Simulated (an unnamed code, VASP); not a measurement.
# Cross-check of PtS2 between VASP and the unnamed code

Aim: how closely do two programs agree when they are given the same cell, functional and k mesh? The structure shown is the start of the unnamed-code relaxation below; VASP solves that cell, so the two are compared at the walk's first step.

Program: the unnamed code. Level of theory: plane waves, with VASP 6.6.1 beside it; PBE. Results are calculated unless marked as measured.

## (1) Set-up

The cell holds 3 atoms: 1 Pt and 2 S. Its edges and angles: a = 3.485 Å, b = 3.617 Å, c = 30.000 Å, α = 90.0°, β = 90.0°, γ = 118.8°. Vacuum lies along c.

## (2) the unnamed code: relaxation, PBE

The unnamed code runs on its PAW soft_1 files.

The two programs are compared at the cell with which this relaxation starts, whose forces are those of its first step.

File input.yaml:

```yaml
crystal:
  lattice:
    - [3.485238871, 0.0, 0.0]
    - [-1.7426194355, 3.1692206705, 0.0]
    - [0.0, 0.0, 30.0]
  atoms:
    - { symbol: Pt, position: [0.3487547028, 0.6975094056, 0.3333333333] }
    - { symbol: S, position: [0.6589559819, 0.3179119639, 0.3781023919] }
    - { symbol: S, position: [0.6589559819, 0.3179119639, 0.2885642748] }
  periodic: [true, true, false]
kpoints:
  mp_grid: { grid: [15, 15, 1] }
hamiltonian:
  xc: pbe
  pseudopotentials: { kind: paw, paw: { folder: soft_1 } }
scf:
  occupations: { method: methfessel_paxton, width: 0.2 }
output:
  forces: true
  stress: true
  eigenvalues: true
relax:
  adjacent_minimum: "off"
  f_tol: 0.001
  max_steps: 60
```

Started as:

```
dft run input.yaml --threads 4 --pin off --max-ram 16384MiB --backend cpu --events-out ev --progress --plain --runs-dir out
```

Numbers of over 12 decimals in the logs are rounded to 6 here.

The program printed:

```text
Warning: output.stress: scf.convergence.dr2_threshold = 1e-9 eV (the default of a walk held to its f_tol) is looser than the 3e-10 eV advised for a printed stress (1e-10 eV for each atom of the cell: 3). What an SCF threshold leaves in a stress goes as its square root, and in the free energy as the threshold itself, and one threshold admits the most on a small cell: [figures from the program's tests cut] Every solve  [...]
Engine: dft, aarch64-unknown-linux-gnu
Pseudopotentials: kind: paw
Pseudopotential: Pt, paw, valence charge 18, recommended cutoff 420 eV (normal), soft_1/Pt.paw
Pseudopotential: S, paw, valence charge 6, recommended cutoff 420 eV (normal), soft_1/S.paw
Functional definition: PBE
  parameter kappa = 0.804
  parameter beta = 0.066725
  exchange = pbe_x(kappa = kappa, mu = beta*pi^2/3)
  correlation = pbe_c(beta = beta)
Crystal: 3 atoms, lattice volume = 331.365 Å³
Basis set: ecut = 420 eV, 6423 PW (Γ), exchange–correlation on 48×50×432 points (8 copies of the dense FFT grid, shifted against one another)
Bands: 19, of which v1, the nominal top of the filled ones, is band 15 counted from 1 (14 counted from 0)
Symmetry: 4 space group operations
Space group: Amm2 (ITA 38), of the structure as read, at distance tolerance 6.9e-5 Å
k-points: 64 of 225 (time reversal used)
Non-local potential: Pt, projectors of the file, l = 0: 3, l = 1: 2, l = 2: 2, l = 3: 1
Non-local potential: S, projectors of the file, l = 0: 2, l = 1: 2, l = 2: 1
PAW form: soft (Blöchl's): semilocal exchange-correlation on the pseudo side does not see the compensation charge
PAW one-centre angular grid: Pt, 590 points (default); XC on 64 Gauss nodes
PAW one-centre angular grid: S, 110 points (default); XC on 64 Gauss nodes
Initial density: superposition of atomic densities (neutral atoms: chi_scale 0, normalization atom)
Initial wavefunctions: pseudopotential atomic-orbital guess
Functional: x = pbe(κ = 0.804, μ = 0.219515), c = pbe(β = 0.066725)
SCF iter   1: F=—  HF=-14329.147370 eV  |F-HF|=—  |Δ(HF+E_count)|=         —  Δρ=3.73e-2  dr2=6.30e0  ethr=3.10e-3  ⟨swp⟩=15.7  Hψ=11702  notcnv=0
preconditioner: auto → LDOS  [metal: Δε(μ)=0.010 eV  Ē_g=8.434 eV  σ=0.200 eV  W_gap=0.04  n_scr=16 (ndim 8)  ℏωp=9.6 eV  f_vac=0.781  D(μ)=2.39/eV (n_scr^D=10)  β→1.0]
SCF iter   2: F=—  HF=-14328.328854 eV  |F-HF|=—  |Δ(HF+E_count)|=   8.19e-1  S|Δr|=    0.00e0  Δρ=1.51e-2  dr2=4.81e-1  ethr=3.10e-3  ⟨swp⟩=3.9  Hψ=3550  notcnv=0
SCF iter   3: F=—  HF=-14328.178229 eV  |F-HF|=—  |Δ(HF+E_count)|=   1.51e-1  S|Δr|=    0.00e0  Δρ=5.87e-3  dr2=1.70e-1  ethr=1.60e-3  ⟨swp⟩=2.9  Hψ=3358  notcnv=0
SCF iter   4: F=—  HF=-14328.149600 eV  |F-HF|=—  |Δ(HF+E_count)|=   2.86e-2  S|Δr|=    0.00e0  Δρ=2.38e-3  dr2=3.05e-2  ethr=5.65e-4  ⟨swp⟩=3.1  Hψ=2472  notcnv=0
SCF iter   5: F=—  HF=-14328.144388 eV  |F-HF|=—  |Δ(HF+E_count)|=   5.21e-3  S|Δr|=    0.00e0  Δρ=4.28e-4  dr2=1.03e-3  ethr=1.02e-4  ⟨swp⟩=2.4  Hψ=2159  notcnv=0
SCF iter   6: F=—  HF=-14328.144404 eV  |F-HF|=—  |Δ(HF+E_count)|=   1.60e-5  S|Δr|=    0.00e0  Δρ=5.39e-5  dr2=1.25e-5  ethr=3.42e-6  ⟨swp⟩=3.1  Hψ=2742  notcnv=0
SCF iter   7: F=—  HF=-14328.144370 eV  |F-HF|=—  |Δ(HF+E_count)|=   3.32e-5  S|Δr|=    0.00e0  Δρ=1.32e-5  dr2=5.54e-7  ethr=4.18e-8  ⟨swp⟩=4.0  Hψ=3158  notcnv=0
SCF iter   8: F=-14328.144372 eV  HF=-14328.144372 eV  |F-HF|=7.03e-8  |Δ(HF+E_count)|=   1.35e-6  S|Δr|=    0.00e0  Δρ=4.40e-6  dr2=8.57e-8  ethr=3.33e-10  ⟨swp⟩=18.0  Hψ=9895  notcnv=0
SCF 1 converged in 8 iterations: F = -14328.144372 eV  dr2 = 8.57e-8
  greatest PAW one-centre occupation: 1.000 electrons in one spin orbital (limit 2), on the Pt atom at site 0 (counted from 0), in its partial waves of l = 0
relax step   1: F+E_penalty+E_count = -14328.14437190 eV  Δ(F+E_penalty+E_count) = +0.000e0 eV  max|allowed force component| = 1.346e-1 eV/Å  Δτ_max = 0.0000 Å  (8 SCF iters, dr2 threshold 1.00e-7 eV, accepted)
[...]
relax step   2: F+E_penalty+E_count = -14328.14648660 eV  Δ(F+E_penalty+E_count) = -2.115e-3 eV  max|allowed force component| = 7.774e-2 eV/Å  Δτ_max = 0.0103 Å  (4 SCF iters, dr2 threshold 1.13e-6 eV, accepted)
[...]
relax step   3: F+E_penalty+E_count = -14328.14691556 eV  Δ(F+E_penalty+E_count) = -4.290e-4 eV  max|allowed force component| = 1.557e-2 eV/Å  Δτ_max = 0.0050 Å  (4 SCF iters, dr2 threshold 3.78e-7 eV, accepted)
[...]
relax step   4: F+E_penalty+E_count = -14328.14693478 eV  Δ(F+E_penalty+E_count) = -1.922e-5 eV  max|allowed force component| = 1.549e-3 eV/Å  Δτ_max = 0.0013 Å  (4 SCF iters, dr2 threshold 1.52e-8 eV, accepted)
[...]
relax step   5: F+E_penalty+E_count = -14328.14693505 eV  Δ(F+E_penalty+E_count) = -2.716e-7 eV  max|allowed force component| = 4.351e-4 eV/Å  Δτ_max = 0.0002 Å  (4 SCF iters, accepted)
SCF converged after 4 iterations
Stability not checked: this state was not tested for a lower state beside it, because cold or Methfessel-Paxton smearing, or corrected tetrahedra, fill the levels in a way that the test cannot read (fill_not_monotonic; see scf.lower_state_search)
Free energy (F): -14328.146935 eV
Harris-Foulkes:  -14328.146935 eV  (|F-HF|=2.08e-9)
Internal energy: -14328.145855 eV  (E = F + TS)
E sigma→0 (E₀):  -14328.146665 eV
Entropy (-TS):   -0.001080 eV (-0.360 meV/atom)
Fermi energy:    -5.164123 eV
--- Per-component energies (eV) ---
  E_band       = -793.439719
  E_kinetic    = 802.934149
  E_local      = -49477.336201  (includes V_loc(G=0)·N_el)
  E_nonlocal   = 272.862513
  E_hartree    = 24188.665934
  E_xc         = -407.058738
  E_vxc        = -432.702830  (∫ρ·V_xc dr)
  E_paw        = -10700.601506  (= ΣΔE_a)
  E_vpaw       = -336.532048  (= ΣTr[D̂ρ^β])
  E_aug_tail   = 0.001117  (compensation charges beyond the density's cutoff)
  E_ewald      = 20992.386878
  E_smearing   = -0.001080  (= −TS)
  E_closure    = 0.000000  (closes the sum)
  Σ components = -14328.146935   (vs F -14328.146935, Δ=0.00e0)
--- Forces (eV/Å), atoms counted from 1 ---
  atom   1  Pt     0.00000000    -0.00043404     0.00000000
  atom   2  S      0.00000000     0.00021858    -0.00009448
  atom   3  S      0.00000000     0.00021858     0.00009448
  max |Σ_I F_I| component: 3.13e-6 eV/Å
--- 2D stress c σ (N/m, compression-positive) ---
       -1.386579       0.000000       0.000000
        0.000000      -0.704549       0.000000
        0.000000       0.000000       0.000000
  P = ½ c Tr σ = -1.0456 N/m
--- Band table (eV; the first three rows and the last of 64) ---
  k-point 0: bands = [... 11 lower, -7.2840, -6.2633, -5.2808, -5.0286, -4.3176, -4.0995, -2.3399, -0.4652]
  k-point 1: bands = [... 11 lower, -7.3800, -6.2350, -5.2075, -5.1394, -4.4526, -4.2129, -2.1283, -0.4086]
  k-point 2: bands = [... 11 lower, -7.6515, -6.2118, -5.3951, -5.0104, -4.7165, -4.5243, -1.6046, -0.2524]
  k-point 63: bands = [... 11 lower, -8.5237, -7.6198, -6.9473, -5.9782, -4.5145, -3.8050, -0.4594, 1.2214]
--- Relaxed structure (5 steps of the walk, 5 accepted, 0 SCFs on fresh bases) ---
  F+E_penalty+E_count = -14328.14693505 eV   max|allowed force component| = 4.351e-4 eV/Å
  cell:  # Å, volume = 331.3647 Å³
    - [3.485238871, 0.0, 0.0]
    - [-1.7426194355, 3.1692206705, 0.0]
    - [0.0, 0.0, 30.0]
  atoms:
    - { symbol: Pt, position: [0.350216, 0.700432, 0.333333] }
    - { symbol: S, position: [0.658225, 0.316451, 0.377688] }
    - { symbol: S, position: [0.658225, 0.316451, 0.288979] }
```

It took 53 s on 4 threads of Arm Neoverse V1, shared host; peak memory 0.81 GiB.

The column dr2 measures how far the density is from self-consistency, as an energy; F and HF (Harris–Foulkes) agree once it is small.

## (3) VASP: single point, PBE, start cell, pair 1

The same cell, functional, mesh and smearing now go to VASP, with its own data sets.

Lines of VASP's logs that name or quote its potential files are left out.

File INCAR:

```
SYSTEM = PtS2
PREC = Accurate
ENCUT = 400
EDIFF = 1E-06
NELM = 120
ISMEAR = 1
SIGMA = 0.2
LREAL = .FALSE.
ALGO = Normal
GGA = PE
NBANDS = 17
LASPH = .TRUE.
LORBIT = 11
LWAVE = .FALSE.
LCHARG = .FALSE.
ISIF = 2
LDIPOL = .TRUE.
IDIPOL = 3
DIPOL = 0.5 0.5 0.333
LVHAR = .TRUE.
GGA_COMPAT = .FALSE.
NELMDL = -8
KPAR = 2
```

File POSCAR:

```
PtS2
1.0
    3.4852388710      0.0000000000      0.0000000000
   -1.7426194355      3.1692206705      0.0000000000
    0.0000000000      0.0000000000     30.0000000000
Pt S
1 2
Direct
    0.3487546671      0.6975093343      0.3333333333
    0.6589559555      0.3179119111      0.3781023999
    0.6589559555      0.3179119111      0.2885642666
```

File KPOINTS:

```
Automatic mesh
0
Gamma
15 15 1
0 0 0
```

The projector-augmented-wave data sets are Pt and S (PBE family, release 64).

Started as:

```
mpirun -np 2 vasp_std
```

The program printed:

```text
[banner, memory and clock lines left out]
running    2 mpi-ranks, on    1 nodes
 distrk:  each k-point on    1 cores,    2 groups
 distr:  one band on    1 cores,    1 groups

 POSCAR found type information on POSCAR PtS
 POSCAR found :  2 types and       3 ions
 LDA part: xc-table for (Slater+PW92), standard interpolation
 POSCAR, INCAR and KPOINTS ok, starting setup
 FFT: planning ... GRIDC
 FFT: planning ... GRID_SOFT
 FFT: planning ... GRID
 WAVECAR not read
 entering main loop
       N       E                     dE             d eps       ncg     rms          rms(c)
DAV:   1     0.162820091290E+03    0.16282E+03   -0.60830E+03  2176   0.739E+02
DAV:   2     0.464376020589E+01   -0.15818E+03   -0.15066E+03  3637   0.154E+02
DAV:   3    -0.143112616890E+02   -0.18955E+02   -0.18749E+02  2748   0.680E+01
DAV:   4    -0.146759903146E+02   -0.36473E+00   -0.36242E+00  2960   0.113E+01
DAV:   5    -0.146837992464E+02   -0.78089E-02   -0.77986E-02  3020   0.163E+00
DAV:   6    -0.146841004282E+02   -0.30118E-03   -0.30117E-03  3202   0.302E-01
DAV:   7    -0.146841088336E+02   -0.84054E-05   -0.84051E-05  3134   0.410E-02
DAV:   8    -0.146841092562E+02   -0.42260E-06   -0.42294E-06  2777   0.801E-03    0.169E+01
DAV:   9    -0.141653967345E+02    0.51871E+00   -0.11494E+01  3034   0.235E+01    0.133E+01
DAV:  10    -0.137559567223E+02    0.40944E+00   -0.35027E+00  2744   0.176E+01    0.520E+00
DAV:  11    -0.136619161342E+02    0.94041E-01   -0.33574E-01  2789   0.441E+00    0.804E-01
DAV:  12    -0.136543078192E+02    0.76083E-02   -0.40043E-02  2961   0.151E+00    0.252E-01
DAV:  13    -0.136545578399E+02   -0.25002E-03   -0.30069E-03  2783   0.360E-01    0.121E-01
DAV:  14    -0.136545603540E+02   -0.25141E-05   -0.39142E-04  2872   0.171E-01    0.731E-02
DAV:  15    -0.136545394944E+02    0.20860E-04   -0.10132E-04  2847   0.670E-02    0.315E-02
DAV:  16    -0.136545392062E+02    0.28819E-06   -0.15663E-05  2955   0.236E-02    0.108E-02
DAV:  17    -0.136545431254E+02   -0.39192E-05   -0.11817E-06  2232   0.570E-03    0.335E-03
DAV:  18    -0.136545540124E+02   -0.10887E-04   -0.27958E-06  2519   0.642E-03    0.530E-03
DAV:  19    -0.136545620701E+02   -0.80577E-05   -0.89370E-07  1974   0.560E-03    0.188E-03
DAV:  20    -0.136545692242E+02   -0.71540E-05   -0.54545E-07  2003   0.292E-03    0.621E-04
DAV:  21    -0.136545745969E+02   -0.53727E-05   -0.29070E-07  2033   0.164E-03    0.132E-03
DAV:  22    -0.136545770814E+02   -0.24845E-05   -0.94630E-08  2336   0.113E-03    0.508E-04
DAV:  23    -0.136545786642E+02   -0.15828E-05   -0.54086E-08  2083   0.604E-04    0.381E-04
DAV:  24    -0.136545793030E+02   -0.63874E-06   -0.12024E-08  2426   0.431E-04
   1 F= -.13654579E+02 E0= -.13654195E+02  d E =-.115227E-02
```

OUTCAR, selected parts (step 3):

```text
ion  position               nearest neighbor table
   1  0.349  0.698  0.333-   2 2.38   3 2.38   2 2.51   2 2.51   3 2.51   3 2.51
   2  0.659  0.318  0.378-   1 2.38   1 2.51   1 2.51   3 2.69
   3  0.659  0.318  0.289-   1 2.38   1 2.51   1 2.51   2 2.69

  LATTYP: Found a base centered orthorhombic cell.
 ALAT       =     3.4852388710
 B/A-ratio  =     1.8186533479
 C/A-ratio  =     8.6077313809

 Subroutine GETGRP returns: Found  4 space group operations
 (whereof  2 operations were pure point group operations)

The static configuration has the point symmetry C_1h.
 The point group associated with its full space group is C_2v.

 Found     64 irreducible k-points:

   k-points           NKPTS =     64   k-points in BZ     NKDIM =     64   number of bands    NBANDS=     17

   dimension x,y,z NGX =    24 NGY =   24 NGZ =  196
   dimension x,y,z NGXF=    48 NGYF=   48 NGZF=  392

   ENCUT  =  400.0 eV  29.40 Ry    5.42 a.u.   5.68  5.90 48.92*2*pi/ulx,y,z

   NELECT =      22.0000    total number of electrons

 k-points in reciprocal lattice and weights: Automatic mesh
   0.00000000  0.00000000  0.00000000       0.004
   0.06666667  0.00000000  0.00000000       0.018
   0.13333333 -0.00000000  0.00000000       0.018
   0.20000000 -0.00000000  0.00000000       0.018
   0.26666667 -0.00000000  0.00000000       0.018
   0.33333333 -0.00000000  0.00000000       0.018
   0.40000000  0.00000000  0.00000000       0.018
   0.46666667  0.00000000  0.00000000       0.018
   0.00000000  0.06666667  0.00000000       0.009
[...]
0.00000000  0.46666667  0.00000000       0.009
   0.06666667  0.46666667  0.00000000       0.009

 dipolmoment           0.000000      0.000000      0.000001 electrons x Angstroem

 average (electrostatic) potential at core
       1 -77.8245       2 -95.7215       3 -95.7215

 E-fermi :  -3.1599

 k-point     1 :       0.0000    0.0000    0.0000
  band No.  band energies     occupation
    ...
      6      -8.1875      2.00000
      7      -7.0906      2.00000
      8      -5.3181      2.00000
      9      -4.3139      2.00000
     10      -3.2384      1.61085
     11      -2.9932      0.00373
     12      -2.3999     -0.00000
     13      -2.1399     -0.00000
     14      -0.3131     -0.00000
     15       1.5380      0.00000
    ...

 k-point     2 :       0.0667    0.0000    0.0000
  band No.  band energies     occupation
    ...
      6      -8.2120      2.00000
      7      -7.1386      2.00000
      8      -5.3742      2.00000
      9      -4.2745      2.00000
     10      -3.3301      2.00400
     11      -3.0636      0.28058
     12      -2.3762     -0.00000
     13      -2.3253     -0.00000
     14      -0.0490     -0.00000
     15       1.6020      0.00000
    ...

 k-point     3 :       0.1333   -0.0000    0.0000
  band No.  band energies     occupation
    ...
      7      -7.2710      2.00000
      8      -5.5401      2.00000
      9      -4.2537      2.00000
     10      -3.4786      2.04670
     11      -3.2817      1.84824
     12      -2.6879     -0.00423
     13      -2.2858     -0.00000
     14       0.5341     -0.00000
     15       1.7866      0.00000
     16       1.9214      0.00000
    ...

  Total       -1.2039819     -1.1559869     -0.5076797      0.0000000      0.0000000      0.0000000
  in kB       -5.8213574     -5.5892974     -2.4546755      0.0000000      0.0000000      0.0000000
  external PRESSURE =      -4.6217768 kB  Pullay stress =       0.0000000 kB

  energy-cutoff  :      400.00
  volume of cell :      331.36
      direct lattice vectors                 reciprocal lattice vectors
     3.485238871  0.000000000  0.000000000     0.286924379  0.157767493  0.000000000
    -1.742619435  3.169220671  0.000000000     0.000000000  0.315534986  0.000000000
     0.000000000  0.000000000 30.000000000     0.000000000  0.000000000  0.033333333

 POSITION                                       TOTAL-FORCE (eV/Angst)
 -----------------------------------------------------------------------------------
     -0.00000      2.21056     10.00000         0.000000      0.129899      0.000000
      1.74262      1.00753     11.34307        -0.000000     -0.064949     -0.179163
      1.74262      1.00753      8.65693        -0.000000     -0.064949      0.179163
 -----------------------------------------------------------------------------------
    total drift:                                0.000001     -0.000530      0.000047

  FREE ENERGIE OF THE ION-ELECTRON SYSTEM (eV)
  ---------------------------------------------------
  free  energy   TOTEN  =       -13.6545793030 eV

  energy  without entropy=      -13.6534270291  energy(sigma->0) =      -13.65419521

 vacuum level on the upper side and lower side of the slab         2.001         2.001

 total charge
# of ion       s       p       d       tot
------------------------------------------
    1        0.621   0.643   8.010   9.274
    2        1.376   2.188   0.000   3.563
    3        1.376   2.188   0.000   3.563
--------------------------------------------------
tot          3.373   5.018   8.010  16.400

[... 3 further parts left out ...]
```

The run ends at a pressure of -0.46 GPa, with forces up to 0.19 eV/Å.

## (4) Comparison

Known differences besides the potentials themselves: the unnamed code cuts the interaction across the vacuum, VASP repeats the sheet with a dipole correction (LDIPOL); the data sets hold 30 valence electrons in the unnamed code (on its PAW soft_1 files) and 22 in VASP; the cutoff is 420 eV in the unnamed code and 400 eV in VASP. Total energies have different zeros and are not compared.

Forces (eV/Å; atoms numbered as in POSCAR):

| atom | unnamed code x, y, z | VASP x, y, z |
| --- | --- | --- |
| Pt1 | 0.000, 0.121, 0.000 | 0.000, 0.130, 0.000 |
| S2 | 0.000, -0.061, -0.135 | 0.000, -0.065, -0.179 |
| S3 | 0.000, -0.061, 0.135 | 0.000, -0.065, 0.179 |

The forces differ by 21 meV/Å r.m.s., which is 21.4 % of the r.m.s. force of 0.100 eV/Å (both taken over all components). Where the cell holds vacuum, a pressure given here is an average over it and none of the material.

## (5) Other set-ups

Further runs change the set-up of one program: the unnamed code's method, potentials or start, or VASP's data sets, cutoff or form of LDA. The table gives that difference for each run.

| run | r.m.s. force difference (meV/Å) |
| --- | --- |
| as above | 21 |
| VASP with the data sets Pt_sv_GW and S and a cutoff of 430 eV | 10 |

## (6) the unnamed code: relaxation, PBE

The two programs are compared at the cell with which this relaxation starts, whose forces are those of its first step.

The structure compared here is the start of the unnamed-code relaxation; VASP solves that cell, so the two are compared at the walk's first step.

input.yaml, the sections that differ from step 2:

```yaml
crystal:
  lattice:
    - [3.5549436484, 0.0, 0.0]
    - [-1.7774718242, 3.0183054005, 0.0]
    - [0.0, 0.0, 30.0]
  atoms:
    - { symbol: Pt, position: [0.3174968348, 0.6349936696, 0.3333333333] }
    - { symbol: S, position: [0.6745849159, 0.3491698319, 0.3793099403] }
    - { symbol: S, position: [0.6745849159, 0.3491698319, 0.2873567264] }
  periodic: [true, true, false]
# kpoints, hamiltonian, scf, output, relax: as in step 2
```

Started as:

```
dft run input.yaml --threads 4 --pin off --max-ram 16384MiB --backend cpu --events-out ev --progress --plain --runs-dir out
```

The program printed:

```text
[...]
Crystal: 3 atoms, lattice volume = 321.897 Å³
Basis set: ecut = 420 eV, 6259 PW (Γ), exchange–correlation on 48×48×432 points (8 copies of the dense FFT grid, shifted against one another)
Bands: 19, of which v1, the nominal top of the filled ones, is band 15 counted from 1 (14 counted from 0)
Symmetry: 4 space group operations
[...]
--- Relaxed structure (6 steps of the walk, 6 accepted, 0 SCFs on fresh bases) ---
  F+E_penalty+E_count = -14328.15789756 eV   max|allowed force component| = 4.481e-4 eV/Å
  cell:  # Å, volume = 321.8972 Å³
    - [3.5549436484, 0.0, 0.0]
    - [-1.7774718242, 3.0183054005, 0.0]
    - [0.0, 0.0, 30.0]
  atoms:
    - { symbol: Pt, position: [0.315808, 0.631616, 0.333333] }
    - { symbol: S, position: [0.675429, 0.350859, 0.378921] }
    - { symbol: S, position: [0.675429, 0.350859, 0.287746] }
[key lines of the parts left out:]
SCF converged after 2 iterations
Free energy (F): -14328.157898 eV
Fermi energy:    -5.246398 eV
P = ½ c Tr σ = -0.1887 N/m
```

It took 57 s on 4 threads of Arm Neoverse V1, shared host; peak memory 0.8 GiB.

(Continued in part 2 of 2.)

[Lines on the potential files, build, host, timing and source positions are cut from VASP's logs without a mark.]

[Logs are printed without paths, hosts, clocks, repeated set-up lines and the standing remarks that a program may print on its own settings, such as how far it seeks lower states.]

[Hosts, paths, dates, database ids (printed as entryN), source tags and the programs' standing remarks are cut or masked in the printed files.]

[VASP runs that did not converge can be left out without a line of their own.]
